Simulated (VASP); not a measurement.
All values below come from r2SCAN meta-GGA, VASP's PBE PAW potentials (set 64) (plane waves; VASP).

Input for VASP

### KPOINTS
```
Automatic mesh
0
Gamma
5 5 3
0 0 0
```

### INCAR
```
# general
SYSTEM   =  Ba(MgP)2
PREC     =  Accurate
ENCUT    =  400
LREAL    =  F
LASPH    =  T

# electronic loop
EDIFF    =  1E-6
NELM     =  100
ALGO     =  Normal
LMAXMIX  =  4
LMIXTAU  =  T

# smearing
ISMEAR   =  0
SIGMA    =  0.05

# functional
METAGGA  =  R2SCAN

# ions
IBRION   =  2
NSW      =  60
ISIF     =  3
EDIFFG   =  -0.02

# output
LWAVE    =  F
LCHARG   =  F
```

**POSCAR**
```
Ba(MgP)2
1
    4.3715038295    -0.0000000000    -0.0000000000
   -2.1857519148     3.7858337649     0.0000000000
   -0.0000000000    -0.0000000000     7.6206989141
Ba Mg P
1 2 2
Direct
  0.0000000000   1.0000000000   1.0000000000
  0.6666670000   0.3333330000   0.3776239110
  0.3333330000   0.6666670000   0.6223760890
  0.6666670000   0.3333330000   0.7210412703
  0.3333330000   0.6666670000   0.2789587297
```

POTCAR, in this order: Ba_sv Mg P (PBE.64 set). Program: vasp_std.

The resulting files:

**OUTCAR**
```
 ion  position               nearest neighbor table
   1  0.000  0.000  0.000-   4 3.30   5 3.30   4 3.30   5 3.30   4 3.30   5 3.30   2 3.83   3 3.83
                             3 3.83   2 3.83   2 3.83   3 3.83
   2  0.667  0.333  0.378-   4 2.62   5 2.63   5 2.63   5 2.63   3 3.14   3 3.14   3 3.14   1 3.83
                             1 3.83   1 3.83
   3  0.333  0.667  0.622-   5 2.62   4 2.63   4 2.63   4 2.63   2 3.14   2 3.14   2 3.14   1 3.83
                             1 3.83   1 3.83
   4  0.667  0.333  0.721-   2 2.62   3 2.63   3 2.63   3 2.63   1 3.30   1 3.30   1 3.30
   5  0.333  0.667  0.279-   3 2.62   2 2.63   2 2.63   2 2.63   1 3.30   1 3.30   1 3.30
  LATTYP: Found a hexagonal cell.
 ALAT       =     4.3715038295
 C/A-ratio  =     1.7432671253
 Subroutine PRICEL returns:
 Original cell was already a primitive cell.
 Subroutine GETGRP returns: Found 12 space group operations
The static configuration has the point symmetry D_3d.
The dynamic configuration has the point symmetry D_3d.
 Subroutine INISYM returns: Found 12 space group operations
 Subroutine IBZKPT returns following result:
 Found     12 irreducible k-points:

 Following reciprocal coordinates:
            Coordinates               Weight
  0.000000  0.000000  0.000000      1.000000
  0.200000  0.000000  0.000000      6.000000
  0.400000 -0.000000  0.000000      6.000000
  0.200000  0.200000  0.000000      6.000000
  0.400000  0.200000  0.000000      6.000000
  0.000000  0.000000  0.333333      2.000000
  0.200000  0.000000  0.333333      6.000000
  0.000000  0.200000  0.333333      6.000000
  0.400000 -0.000000  0.333333      6.000000
  0.000000  0.400000  0.333333      6.000000
  0.200000  0.200000  0.333333     12.000000
  0.400000  0.200000  0.333333     12.000000
   k-points           NKPTS =     12   k-points in BZ     NKDIM =     12   number of bands    NBANDS=     16
   number of dos      NEDOS =    301   number of ions     NIONS =      5
   total plane-waves  NPLWV =  45000
   dimension x,y,z NGX =    30 NGY =   30 NGZ =   50
   dimension x,y,z NGXF=    60 NGYF=   60 NGZF=  100
...
```

File OSZICAR:
```
       N       E                     dE             d eps       ncg     rms          rms(c)
DAV:   1     0.647066757104E+02    0.64707E+02   -0.86072E+03   384   0.104E+03
DAV:   2    -0.565975346770E+02   -0.12130E+03   -0.11924E+03   584   0.184E+02
DAV:   3    -0.636711623089E+02   -0.70736E+01   -0.70672E+01   552   0.505E+01
DAV:   4    -0.637748574911E+02   -0.10370E+00   -0.10367E+00   584   0.643E+00
DAV:   5    -0.637768512588E+02   -0.19938E-02   -0.19937E-02   576   0.656E-01    0.711E+00
DAV:   6    -0.602929998497E+02    0.34839E+01   -0.44145E+00   504   0.946E+00    0.510E+00
DAV:   7    -0.575256586154E+02    0.27673E+01   -0.13277E+00   472   0.789E+00    0.259E+00
DAV:   8    -0.578289912417E+02   -0.30333E+00   -0.11944E+00   496   0.768E+00    0.136E+00
DAV:   9    -0.581050158389E+02   -0.27602E+00   -0.55270E-01   408   0.649E+00    0.564E-01
DAV:  10    -0.581104460278E+02   -0.54302E-02   -0.23268E-01   392   0.351E+00    0.330E-01
DAV:  11    -0.582259303187E+02   -0.11548E+00   -0.76839E-02   464   0.225E+00    0.171E-01
DAV:  12    -0.582295678505E+02   -0.36375E-02   -0.41133E-03   552   0.641E-01    0.908E-02
DAV:  13    -0.582282507379E+02    0.13171E-02   -0.22903E-03   488   0.417E-01    0.521E-02
DAV:  14    -0.582296764560E+02   -0.14257E-02   -0.58299E-04   504   0.235E-01    0.171E-02
DAV:  15    -0.582297277271E+02   -0.51271E-04   -0.12699E-04   536   0.102E-01    0.104E-02
DAV:  16    -0.582298225675E+02   -0.94840E-04   -0.33220E-05   528   0.460E-02    0.683E-03
DAV:  17    -0.582298296671E+02   -0.70996E-05   -0.24172E-05   456   0.479E-02    0.411E-03
DAV:  18    -0.582298364093E+02   -0.67422E-05   -0.49955E-06   496   0.197E-02    0.247E-03
DAV:  19    -0.582298398325E+02   -0.34231E-05   -0.42647E-07   328   0.524E-03    0.114E-03
DAV:  20    -0.582298446243E+02   -0.47919E-05   -0.64589E-07   360   0.734E-03    0.497E-04
DAV:  21    -0.582298426203E+02    0.20040E-05   -0.87748E-08   272   0.292E-03    0.391E-04
DAV:  22    -0.582298437058E+02   -0.10856E-05   -0.16830E-08   264   0.922E-04    0.257E-04
DAV:  23    -0.582298436096E+02    0.96196E-07   -0.97057E-09   264   0.791E-04
   1 F= -.58229844E+02 E0= -.58229844E+02  d E =-.582298E+02
```

### OUTCAR
```
------------------------ aborting loop because EDIFF is reached ----------------------------------------
  FORCE on cell =-STRESS in cart. coord.  units (eV):
  Direction    XX          YY          ZZ          XY          YZ          ZX
  --------------------------------------------------------------------------------------
  Total       -0.0138068     -0.0138068      0.0110907      0.0000000      0.0000000      0.0000000
  in kB       -0.1753946     -0.1753947      0.1408912      0.0000000      0.0000000      0.0000000
  external PRESSURE =      -0.0699660 kB  Pullay stress =       0.0000000 kB
  volume of cell :      126.12
      direct lattice vectors                 reciprocal lattice vectors
     4.371503829  0.000000000  0.000000000     0.228754232  0.132071303  0.000000000
    -2.185751915  3.785833765  0.000000000     0.000000000  0.264142607  0.000000000
     0.000000000  0.000000000  7.620698914     0.000000000  0.000000000  0.131221560
 POSITION                                       TOTAL-FORCE (eV/Angst)
 -----------------------------------------------------------------------------------
      0.00000      0.00000      0.00000        -0.000000      0.000000      0.000000
      2.18575      1.26194      2.87776        -0.000000      0.000000      0.009926
     -0.00000      2.52389      4.74294        -0.000000     -0.000000     -0.009926
      2.18575      1.26194      5.49484         0.000000     -0.000000      0.004059
     -0.00000      2.52389      2.12586         0.000000      0.000000     -0.004059
 -----------------------------------------------------------------------------------
    total drift:                               -0.000000     -0.000000      0.000000
  FREE ENERGIE OF THE ION-ELECTRON SYSTEM (eV)
  ---------------------------------------------------
  free  energy   TOTEN  =       -58.2298436096 eV

  energy  without entropy=      -58.2298436096  energy(sigma->0) =      -58.22984361

 reached required accuracy - stopping structural energy minimisation
```
(Selected blocks of OUTCAR.)

The structure comes from a computed database's BaMg2P2 entry (P-3m1); how it stands against other phases isn't given here. It was relaxed first. The start is the result of an earlier pass.
